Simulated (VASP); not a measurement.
V3Si (A15) relaxed at rising pressure, in one space group throughout; other phases were not tried. The pressures are those reached. Level of theory: PBEsol GGA, VASP's PBE PAW potentials (set 64) (plane waves; VASP 6.6.1).

```json
[
 {"P (GPa)": "-0.02", "V (Å³/atom)": "12.579", "k-mesh": "7×7×7"},
 {"P (GPa)": "4.87", "V (Å³/atom)": "12.299", "k-mesh": "7×7×7"},
 {"P (GPa)": "9.88", "V (Å³/atom)": "12.043", "k-mesh": "7×7×7"},
 {"P (GPa)": "20.06", "V (Å³/atom)": "11.593", "k-mesh": "7×7×7"},
 {"P (GPa)": "29.96", "V (Å³/atom)": "11.218", "k-mesh": "7×7×7"}
]
```

Q: Fit an equation of state and predict the volume at 44.88 GPa.

A: Least squares on the third-order Birch-Murnaghan form, P = (3B0/2)(y⁷ − y⁵)[1 + (3/4)(B′ − 4)(y² − 1)] with y = (V0/V)^(1/3), gives V0 = 12.577 Å³/atom, B0 = 210 GPa and B′ = 3.9, and so 10.745 Å³/atom. The run gave 10.747 Å³/atom, +0.0 % from the fit.

Pressures at which the relaxation failed are left out.

The compound is V3Si in the A15 structure. The run is not spin-polarised, so no magnetic state was tried.
